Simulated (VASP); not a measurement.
Here is the system:

```
CELL_PARAMETERS angstrom
      7.24888     0.00000     0.00000
      0.00000     7.24888     0.00000
      0.00000     0.00000     7.24888
ATOMIC_POSITIONS crystal
  B  0.50072 0.00245 0.00205
  B  0.74935 0.25003 0.00023
  B  0.74943 0.00065 0.24960
  B  0.00082 0.00004 0.99966
  B  0.25253 0.25068 0.00201
  B  0.50004 0.49939 0.00015
  B  0.74989 0.75015 0.99822
  B  0.25255 0.00256 0.25021
  B  0.74983 0.49982 0.24230
  B  0.50008 0.00076 0.49894
  B  0.74993 0.24276 0.49946
  B  0.74990 0.99866 0.74978
  B  0.00018 0.49983 0.99823
  B  0.25004 0.75082 0.99960
  B  0.99999 0.24930 0.24886
  B  0.25072 0.49941 0.24956
  B  0.49935 0.74998 0.24886
  B  0.00022 0.99865 0.49939
  B  0.25067 0.25006 0.49891
  B  0.49279 0.49991 0.49945
  B  0.74954 0.74977 0.49914
  B  0.25008 0.00010 0.75035
  B  0.49936 0.24932 0.74952
  B  0.74962 0.49955 0.74932
  B  0.00013 0.75015 0.24922
  B  0.99978 0.49965 0.49909
  B  0.24871 0.75026 0.49937
  B  0.00018 0.24972 0.74964
  B  0.24864 0.49990 0.74970
  B  0.49973 0.75017 0.74964
  B  0.99981 0.74981 0.74933
  N  0.63762 0.11595 0.11558
  N  0.87793 0.37609 0.12311
  N  0.87798 0.12353 0.37567
  N  0.12683 0.12657 0.12606
  N  0.36602 0.38765 0.11549
  N  0.62612 0.62789 0.12309
  N  0.87738 0.87476 0.12429
  N  0.36611 0.11617 0.38715
  N  0.87618 0.62618 0.37554
  N  0.62617 0.12356 0.62749
  N  0.87625 0.37606 0.62571
  N  0.87739 0.12472 0.87433
  N  0.12481 0.62732 0.12428
  N  0.37656 0.87682 0.12612
  N  0.12623 0.37626 0.37575
  N  0.37355 0.62790 0.37565
  N  0.62622 0.87622 0.37579
  N  0.12481 0.12475 0.62684
  N  0.37350 0.37616 0.62750
  N  0.62603 0.62621 0.62574
  N  0.87594 0.87512 0.62544
  N  0.37657 0.12652 0.87634
  N  0.62626 0.37623 0.87574
  N  0.87595 0.62587 0.87467
  N  0.12456 0.87458 0.37621
  N  0.12514 0.62594 0.62539
  N  0.37476 0.87485 0.62687
  N  0.12451 0.37669 0.87399
  N  0.37472 0.62741 0.87428
  N  0.62671 0.87446 0.87406
  N  0.12614 0.87614 0.87565
  C  0.63721 0.38720 0.38679
```
Cell charge +1.

Computed with PBE GGA, VASP's PBE PAW potentials (set 64) (plane waves; VASP). Numerical set-up: PREC = Normal, LREAL = Auto, ISYM = 0, NELECT = 251.0, 400 eV cut-off, 1×1×1 Γ-centred mesh, Gaussian smearing of 0.050 eV, potentials B N C. Starting moments (MAGMOM): 63*0.0476. The cell's moment is fixed (NUPDOWN = 3).

At this cut-off the stress carries a Pulay error, which pulls relaxed volumes low. The cell is charged, with a uniform compensating background.  The supercell is sampled at Γ alone, which is coarse: total energies, pressure and levels can be off, energies of defects by several tenths of an eV.

Q: Predict the cell moment, energy per atom (σ→0), pressure.

A: 
```
Quantity                        Value
---------------------  --------------
cell moment                   3.00 μB
energy per atom (σ→0)  -8.689 eV/atom
pressure                   -74.0 kbar
```

Q: Give the moment on each site (PAW-sphere projection).

A: 
```
site  moment (μB)
----  -----------
B1          -0.01
B2           0.00
B3           0.00
B4           0.00
B5          -0.01
B6           0.00
B7           0.00
B8          -0.01
B9           0.01
B10          0.00
B11          0.01
B12          0.00
B13          0.00
B14          0.00
B15          0.00
B16          0.00
B17          0.00
B18          0.00
B19          0.00
B20          0.01
B21          0.00
B22          0.00
B23          0.00
B24          0.00
B25          0.01
B26          0.00
B27          0.00
B28          0.01
B29          0.00
B30          0.01
B31          0.00
N32          0.36
N33          0.04
N34          0.04
N35          0.03
N36          0.36
N37          0.04
N38          0.07
N39          0.35
N40          0.02
N41          0.04
N42          0.02
N43          0.07
N44          0.07
N45          0.03
N46          0.05
N47          0.04
N48          0.05
N49          0.07
N50          0.04
N51          0.02
N52          0.03
N53          0.03
N54          0.05
N55          0.03
N56          0.05
N57          0.03
N58          0.07
N59          0.05
N60          0.07
N61          0.05
N62          0.04
C63          0.04
```

Total energies compare only between runs with the same potentials, cut-off and functional.

The cell is a supercell with a defect, built from BN (zinc blende): C_N-vac_B, charge +1.
